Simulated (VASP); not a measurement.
A cell of GaN (zinc blende) near equilibrium:

```yaml
crystal:
  lattice:
    - [0.00000, 2.24767, 2.24767]
    - [2.24767, 0.00000, 2.24767]
    - [2.24767, 2.24767, 0.00000]
  atoms:
    - { symbol: Ga, position: [0.00000, 0.00000, 0.00000] }
    - { symbol: N, position: [0.25000, 0.25000, 0.25000] }
```

These are PBEsol GGA, VASP's PBE PAW potentials (set 64) (plane waves; VASP) values and carry that method's errors.

```tsv
run	ΔE (meV/atom)	σxx	σyy	σzz	largest shear component, with its sign (GPa)	gap (eV)
as it is	0.0	-0.06	-0.06	-0.06	0.00	1.73
after one change	0.3	0.69	0.69	1.30	0.00	1.75
```
Stress is in GPa, positive when the cell is compressed; gaps are those on the k-mesh, and 0.00 means metallic.

Q: Name the change that produced these shifts.
(A) isotropic strain of -0.5 %
(B) uniaxial strain of +1.5 % along y
(C) uniaxial strain of -0.5 % along z

A: C, uniaxial strain of -0.5 % along z

The compound is GaN in the zinc blende structure, a metastable form; wurtzite is the usual one.
